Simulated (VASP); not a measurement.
Level of theory: LDA (Ceperley-Alder, Perdew-Zunger), VASP's LDA PAW potentials (set 64) (plane waves; VASP 6.6.1).

VASP ran on this input.

KPOINTS:
```
Automatic mesh
0
Gamma
13 13 13
0 0 0
```

### INCAR
```
EDIFF=1E-6   # SCF stop (eV)
ENCUT=500
ISMEAR=1
NELM=100   # most electronic steps
LCHARG=.FALSE.
SIGMA=0.1   # width (eV)
ALGO=Normal   # blocked Davidson
SYSTEM=Pb
IBRION=2   # conjugate gradients
ISIF=3
LMAXMIX=4   # l cut-off of mixed one-centre charges
EDIFFG=-0.02   # ionic stop
PREC=Accurate
LASPH=.TRUE.
PSTRESS=200   # kbar
LREAL=.FALSE.
LWAVE=.FALSE.
NSW=40
```

POSCAR:
```
Pb
1
    0.0000000000     2.3330095107     2.3330095107
    2.3330095107     0.0000000000     2.3330095107
    2.3330095107     2.3330095107     0.0000000000
Pb
1
Direct
  0.0000000000   0.0000000000   0.0000000000
```

POTCAR, in this order: Pb_d (LDA.64 set). Program: vasp_std.

The resulting files:

### OSZICAR
```
       N       E                     dE             d eps       ncg     rms          rms(c)
DAV:   1     0.102424369718E+03    0.10242E+03   -0.72875E+03  1859   0.153E+03
DAV:   2     0.150740928265E+00   -0.10227E+03   -0.10000E+03  1896   0.334E+02
DAV:   3    -0.407874249483E+01   -0.42295E+01   -0.41922E+01  2239   0.795E+01
DAV:   4    -0.417006661248E+01   -0.91324E-01   -0.91303E-01  2195   0.121E+01
DAV:   5    -0.417403954151E+01   -0.39729E-02   -0.39728E-02  2275   0.239E+00    0.777E-01
DAV:   6    -0.415616056124E+01    0.17879E-01   -0.22180E-02  2267   0.312E+00    0.364E-01
DAV:   7    -0.415056624049E+01    0.55943E-02   -0.90871E-03  2210   0.188E+00    0.853E-02
DAV:   8    -0.415008401820E+01    0.48222E-03   -0.44832E-04  2668   0.434E-01    0.847E-03
DAV:   9    -0.415008106091E+01    0.29573E-05   -0.96274E-06  2252   0.648E-02    0.442E-03
DAV:  10    -0.415008096120E+01    0.99711E-07   -0.20265E-07  1245   0.720E-03
   1 F= -.97979136E+00 E0= -.97943350E+00  d E =-.979791E+00
       N       E                     dE             d eps       ncg     rms          rms(c)
DAV:   1    -0.140410727016E+02   -0.98910E+01   -0.23558E+02  2136   0.289E+02    0.184E+01
DAV:   2    -0.414895385740E+01    0.98921E+01   -0.20817E+01  2142   0.151E+02    0.539E+00
DAV:   3    -0.325697863181E+01    0.89198E+00   -0.32512E+00  2414   0.485E+01    0.633E-01
DAV:   4    -0.326953502518E+01   -0.12556E-01   -0.12820E-01  2576   0.490E+00    0.266E-01
DAV:   5    -0.327893827385E+01   -0.94032E-02   -0.19635E-02  2048   0.165E+00    0.106E-01
DAV:   6    -0.327867583897E+01    0.26243E-03   -0.23477E-03  2725   0.127E+00    0.160E-02
DAV:   7    -0.327869849006E+01   -0.22651E-04   -0.11016E-04  2039   0.130E-01    0.490E-03
DAV:   8    -0.327869830956E+01    0.18050E-06   -0.36935E-06  2125   0.405E-02
   2 F= -.78503010E+00 E0= -.78520766E+00  d E =0.194761E+00
       N       E                     dE             d eps       ncg     rms          rms(c)
DAV:   1    -0.777088742167E+01   -0.44922E+01   -0.13388E+02  2178   0.333E+02    0.102E+01
DAV:   2    -0.451937185386E+01    0.32515E+01   -0.75831E+00  2174   0.607E+01    0.376E+00
DAV:   3    -0.397098963272E+01    0.54838E+00   -0.22824E+00  2581   0.334E+01    0.422E-01
DAV:   4    -0.396801280508E+01    0.29768E-02   -0.45923E-02  2482   0.320E+00    0.170E-01
DAV:   5    -0.396939085279E+01   -0.13780E-02   -0.16262E-02  2044   0.164E+00    0.104E-01
DAV:   6    -0.396734113056E+01    0.20497E-02   -0.30762E-03  2018   0.758E-01    0.199E-02
DAV:   7    -0.396730331798E+01    0.37813E-04   -0.16992E-04  2086   0.207E-01    0.279E-03
DAV:   8    -0.396730215461E+01    0.11634E-05   -0.47299E-06  2103   0.315E-02    0.978E-04
DAV:   9    -0.396730217102E+01   -0.16412E-07   -0.12076E-07  1038   0.581E-03
   3 F= -.10504400E+01 E0= -.10502061E+01  d E =-.706486E-01
       N       E                     dE             d eps       ncg     rms          rms(c)
DAV:   1    -0.396117574749E+01    0.61264E-02   -0.30897E-02  2175   0.425E+00    0.172E-01
DAV:   2    -0.396023862783E+01    0.93712E-03   -0.18340E-03  2145   0.105E+00    0.593E-02
DAV:   3    -0.396010962452E+01    0.12900E-03   -0.49673E-04  2429   0.525E-01    0.470E-03
DAV:   4    -0.396010964643E+01   -0.21915E-07   -0.69809E-06  1944   0.312E-02
   4 F= -.10505329E+01 E0= -.10503038E+01  d E =-.707416E-01
       N       E                     dE             d eps       ncg     rms          rms(c)
DAV:   1    -0.395459114423E+01    0.55185E-02   -0.23049E-02  2181   0.367E+00    0.148E-01
DAV:   2    -0.395389631060E+01    0.69483E-03   -0.13620E-03  2136   0.908E-01    0.509E-02
DAV:   3    -0.395380128485E+01    0.95026E-04   -0.36801E-04  2429   0.452E-01    0.404E-03
DAV:   4    -0.395380136629E+01   -0.81441E-07   -0.51547E-06  1953   0.269E-02
   5 F= -.10505150E+01 E0= -.10502913E+01  d E =-.707237E-01
```

File OUTCAR:
```
------------------------ aborting loop because EDIFF is reached ----------------------------------------
  FORCE on cell =-STRESS in cart. coord.  units (eV):
  Direction    XX          YY          ZZ          XY          YZ          ZX
  --------------------------------------------------------------------------------------
  Total        2.9191382      2.9191382      2.9191382     -0.0000000     -0.0000000      0.0000000
  in kB      201.0919943    201.0919943    201.0919943     -0.0000000     -0.0000000      0.0000000
  external PRESSURE =       1.0919943 kB  Pullay stress =     200.0000000 kB
  volume of cell :       23.26
      direct lattice vectors                 reciprocal lattice vectors
    -0.000000000  2.265583922  2.265583922    -0.220693657  0.220693657  0.220693657
     2.265583922 -0.000000000  2.265583922     0.220693657 -0.220693657  0.220693657
     2.265583922  2.265583922 -0.000000000     0.220693657  0.220693657 -0.220693657
 POSITION                                       TOTAL-FORCE (eV/Angst)
 -----------------------------------------------------------------------------------
      0.00000      0.00000      0.00000         0.000000      0.000000     -0.000000
 -----------------------------------------------------------------------------------
    total drift:                               -0.000000      0.000000     -0.000000
  FREE ENERGIE OF THE ION-ELECTRON SYSTEM (eV)
  ---------------------------------------------------
  free  energy   TOTEN  =        -3.9538013663 eV

  energy  without entropy=       -3.9531301785  energy(sigma->0) =       -3.95357764
  enthalpy is  TOTEN    =        -1.0505150242 eV   P V=        2.9032863421

 reached required accuracy - stopping structural energy minimisation
```
(Selected blocks of OUTCAR.)

File CONTCAR:
```
Pb
   1.00000000000000
    -0.0000000000000000    2.2655839222310621    2.2655839222310621
     2.2655839222310621   -0.0000000000000000    2.2655839222310621
     2.2655839222310621    2.2655839222310621   -0.0000000000000000
  Pb
     1
Direct
     0.0000000000000000    0.0000000000000000    0.0000000000000000
```

Energy and stress use the plane-wave basis of the starting cell.

The compound is Pb in the fcc structure. This run relaxes it under an external pressure of 20 GPa. Symmetry was kept, so distortions that lower it aren't found.
